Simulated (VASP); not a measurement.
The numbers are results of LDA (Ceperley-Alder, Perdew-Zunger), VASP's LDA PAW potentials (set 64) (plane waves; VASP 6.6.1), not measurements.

A VASP calculation is set up with these files.

INCAR:
```
ALGO  =  Normal
EDIFF  =  1E-7
ENCUT  =  400
ISIF  =  2
ISMEAR  =  -5
LASPH  =  .TRUE.
LCHARG  =  .TRUE.
LEFG  =  .TRUE.
LMAXMIX  =  4
LORBIT  =  11
LREAL  =  .FALSE.
LWAVE  =  .FALSE.
NEDOS  =  601
NELM  =  100
PREC  =  Accurate
SYSTEM  =  BaAl4
```

### KPOINTS
```
kpoints
0
G
11 11 11
```

**POSCAR**
```
BaAl4
1
   -2.2451475184     2.2451475184     5.5682319961
    2.2451475184    -2.2451475184     5.5682319961
    2.2451475184     2.2451475184    -5.5682319961
Ba Al
1 4
Direct
  0.0000000000   0.0000000000   0.0000000000
  0.7500000000   0.2500000000   0.5000000000
  0.2500000000   0.7500000000   0.5000000000
  0.3814737653   0.3814737653   0.0000000000
  0.6185262347   0.6185262347   0.0000000000
```

POTCAR, in this order: Ba_sv Al (LDA.64 set). Program: vasp_std.

Output

OUTCAR:
```
 ion  position               nearest neighbor table
   1  0.000  0.000  0.000-   5 3.44   5 3.44   5 3.44   4 3.44   5 3.44   4 3.44   4 3.44   4 3.44
                             2 3.58   3 3.58   2 3.58   3 3.58   2 3.58   2 3.58   3 3.58   3 3.58
   2  0.750  0.250  0.500-   4 2.68   5 2.68   4 2.68   5 2.68   3 3.18   3 3.18   3 3.18   3 3.18
                             1 3.58   1 3.58   1 3.58   1 3.58
   3  0.250  0.750  0.500-   4 2.68   5 2.68   4 2.68   5 2.68   2 3.18   2 3.18   2 3.18   2 3.18
                             1 3.58   1 3.58   1 3.58   1 3.58
   4  0.381  0.381  0.000-   5 2.64   3 2.68   2 2.68   3 2.68   2 2.68   1 3.44   1 3.44   1 3.44
                             1 3.44
   5  0.619  0.619  0.000-   4 2.64   2 2.68   3 2.68   2 2.68   3 2.68   1 3.44   1 3.44   1 3.44
                             1 3.44
  LATTYP: Found a body centered tetragonal cell.
 ALAT       =     4.4902950368
 C/A-ratio  =     2.4801185448
 Subroutine PRICEL returns:
 Original cell was already a primitive cell.
 Subroutine GETGRP returns: Found 16 space group operations
The static configuration has the point symmetry D_4h.
The dynamic configuration has the point symmetry D_4h.
 Subroutine INISYM returns: Found 16 space group operations
 Subroutine IBZKPT returns following result:
 Found    126 irreducible k-points:

 Following reciprocal coordinates:
            Coordinates               Weight
  0.000000  0.000000  0.000000      1.000000
  0.090909 -0.000000  0.000000      8.000000
  0.181818 -0.000000  0.000000      8.000000
  0.272727 -0.000000  0.000000      8.000000
  0.363636 -0.000000  0.000000      8.000000
  0.454545 -0.000000  0.000000      8.000000
  0.090909  0.090909  0.000000      8.000000
  0.181818  0.090909  0.000000     16.000000
  0.272727  0.090909  0.000000     16.000000
  0.363636  0.090909  0.000000     16.000000
  0.454545  0.090909  0.000000     16.000000
 -0.454545  0.090909 -0.000000     16.000000
 -0.363636  0.090909 -0.000000     16.000000
 -0.272727  0.090909  0.000000     16.000000
 -0.181818  0.090909 -0.000000     16.000000
 -0.090909  0.090909  0.000000      4.000000
  0.181818  0.181818  0.000000      8.000000
  0.272727  0.181818  0.000000     16.000000
  0.363636  0.181818  0.000000     16.000000
  0.454545  0.181818  0.000000     16.000000
 -0.454545  0.181818 -0.000000     16.000000
 -0.363636  0.181818 -0.000000     16.000000
 -0.272727  0.181818  0.000000     16.000000
 -0.181818  0.181818  0.000000      4.000000
  0.272727  0.272727  0.000000      8.000000
  0.363636  0.272727  0.000000     16.000000
  0.454545  0.272727  0.000000     16.000000
 -0.454545  0.272727 -0.000000     16.000000
 -0.363636  0.272727 -0.000000     16.000000
 -0.272727  0.272727  0.000000      4.000000
  0.363636  0.363636  0.000000      8.000000
  0.454545  0.363636  0.000000     16.000000
 -0.454545  0.363636 -0.000000     16.000000
 -0.363636  0.363636  0.000000      4.000000
  0.454545  0.454545  0.000000      8.000000
 -0.454545  0.454545  0.000000      4.000000
  0.090909  0.090909  0.090909      8.000000
  0.181818  0.090909  0.090909     16.000000
  0.272727  0.090909  0.090909     16.000000
  0.363636  0.090909  0.090909     16.000000
   k-points           NKPTS =    126   k-points in BZ     NKDIM =    126   number of bands    NBANDS=     15
   number of dos      NEDOS =    601   number of ions     NIONS =      5
   total plane-waves  NPLWV =  74088
   dimension x,y,z NGX =    42 NGY =   42 NGZ =   42
   dimension x,y,z NGXF=    84 NGYF=   84 NGZF=   84
   ions per type =               1   4
   PREC   = accura    normal or accurate (medium, high low for compatibility)
   ISTART =      0    job   : 0-new  1-cont  2-samecut
   ICHARG =      2    charge: 1-file 2-atom 10-const
   ISPIN  =      1    spin polarized calculation?
...
```

### OSZICAR
```
       N       E                     dE             d eps       ncg     rms          rms(c)
DAV:   1     0.682782131581E+02    0.68278E+02   -0.75810E+03  3780   0.994E+02
DAV:   2    -0.153839063001E+02   -0.83662E+02   -0.82272E+02  5391   0.157E+02
DAV:   3    -0.203521637275E+02   -0.49683E+01   -0.49404E+01  5087   0.396E+01
DAV:   4    -0.204482536010E+02   -0.96090E-01   -0.95961E-01  5365   0.617E+00
DAV:   5    -0.204501981016E+02   -0.19445E-02   -0.19424E-02  5523   0.630E-01    0.559E+00
DAV:   6    -0.203572612829E+02    0.92937E-01   -0.74456E-02  4699   0.147E+00    0.328E+00
DAV:   7    -0.203104956489E+02    0.46766E-01   -0.72127E-02  5887   0.156E+00    0.302E-01
DAV:   8    -0.203092819494E+02    0.12137E-02   -0.66497E-03  4522   0.393E-01    0.195E-01
DAV:   9    -0.203091799126E+02    0.10204E-03   -0.54903E-04  5033   0.119E-01    0.721E-02
DAV:  10    -0.203091798291E+02    0.83544E-07   -0.55722E-05  4711   0.381E-02    0.119E-02
DAV:  11    -0.203091730228E+02    0.68063E-05   -0.22135E-05  4753   0.238E-02    0.977E-03
DAV:  12    -0.203091728575E+02    0.16526E-06   -0.11246E-06  5050   0.587E-03    0.589E-03
DAV:  13    -0.203091732896E+02   -0.43204E-06   -0.35561E-07  4184   0.306E-03    0.126E-03
DAV:  14    -0.203091733473E+02   -0.57706E-07   -0.20537E-08  2527   0.105E-03
   1 F= -.20309173E+02 E0= -.20309173E+02  d E =0.000000E+00
```

OUTCAR:
```
------------------------ aborting loop because EDIFF is reached ----------------------------------------
  FORCE on cell =-STRESS in cart. coord.  units (eV):
  Direction    XX          YY          ZZ          XY          YZ          ZX
  --------------------------------------------------------------------------------------
  Total       -0.1110226     -0.1110226      0.2622093      0.0000000     -0.0000000     -0.0000000
  in kB       -1.5843639     -1.5843639      3.7418946      0.0000000     -0.0000000     -0.0000000
  external PRESSURE =       0.1910556 kB  Pullay stress =       0.0000000 kB
  volume of cell :      112.27
      direct lattice vectors                 reciprocal lattice vectors
    -2.245147518  2.245147518  5.568231996     0.000000000  0.222702515  0.089795109
     2.245147518 -2.245147518  5.568231996     0.222702515  0.000000000  0.089795109
     2.245147518  2.245147518 -5.568231996     0.222702515  0.222702515  0.000000000
  FREE ENERGIE OF THE ION-ELECTRON SYSTEM (eV)
  ---------------------------------------------------
  free  energy   TOTEN  =       -20.3091733473 eV

  energy  without entropy=      -20.3091733473  energy(sigma->0) =      -20.30917335

 total charge

# of ion       s       p       d       tot
------------------------------------------
    1        2.016   5.566   0.462   8.044
    2        0.443   0.364   0.000   0.807
    3        0.443   0.364   0.000   0.807
    4        0.441   0.402   0.000   0.843
    5        0.441   0.402   0.000   0.843
--------------------------------------------------
tot          3.785   7.098   0.462  11.345

 Electric field gradients after diagonalization (V/A^2)
 (convention: |V_zz| > |V_xx| > |V_yy|)
----------------------------------------------------------------------
 ion       V_xx      V_yy      V_zz     asymmetry (V_yy - V_xx)/ V_zz
----------------------------------------------------------------------
   1     -17.208   -17.208    34.416       0.000
   2      10.694    10.694   -21.387       0.000
   3      10.694    10.694   -21.387       0.000
   4       2.490     2.490    -4.979       0.000
   5       2.490     2.490    -4.979       0.000
```
(Selected blocks of OUTCAR.)

OUTCAR:
```
 val. band max:        5.3478014882   @ k =  -0.2727  -0.2727   0.1818

 cond. band min:       5.2392598058   @ k =  -0.0909   0.0909   0.0000


 Fermi energy:         5.3355936543

 k-point     1 :       0.0000    0.0000    0.0000
  band No.  band energies     occupation
      1     -22.2260      2.00000
      2      -7.7208      2.00000
      3      -7.4818      2.00000
      4      -7.4818      2.00000
      5      -3.7376      2.00000
      6       1.1321      2.00000
      7       1.1712      2.00000
      8       2.9615      2.00000
      9       2.9615      2.00000
     10       3.7362      2.00000
     11       4.6627      2.00000
     12       6.0735     -0.05470
     13       6.0735      0.00000
     14       6.3925      0.00000
     15       8.2159      0.00000

 k-point     2 :       0.0909   -0.0000    0.0000
  band No.  band energies     occupation
      1     -22.2246      2.00000
      2      -7.7193      2.00000
      3      -7.5199      2.00000
      4      -7.4785      2.00000
      5      -3.6469      2.00000
      6       0.7964      2.00000
      7       1.4532      2.00000
      8       2.5149      2.00000
      9       3.0222      2.00000
     10       4.2815      2.00000
     11       4.6042      2.00000
     12       5.8360     -0.16177
     13       6.0605      0.00000
     14       6.4471      0.00000
     15       8.4856      0.00000

 k-point     3 :       0.1818   -0.0000    0.0000
  band No.  band energies     occupation
      1     -22.2209      2.00000
      2      -7.7160      2.00000
      3      -7.6164      2.00000
      4      -7.4696      2.00000
      5      -3.3900      2.00000
      6       0.3514      2.00000
      7       1.4959      2.00000
      8       2.3588      2.00000
      9       3.1977      2.00000
     10       4.1486      2.00000
     11       4.9515      2.00000
     12       5.3848      0.10782
     13       6.3397      0.00000
     14       6.8149      0.00000
     15       8.6892      0.00000
...
```

For a metal the tetrahedron method with Blöchl corrections gives inexact stress and forces. Unless said otherwise, spin-orbit coupling is left out, though it shifts the bands of the heavy elements here.

The compound is BaAl4 in the sg139 structure. It was relaxed first.
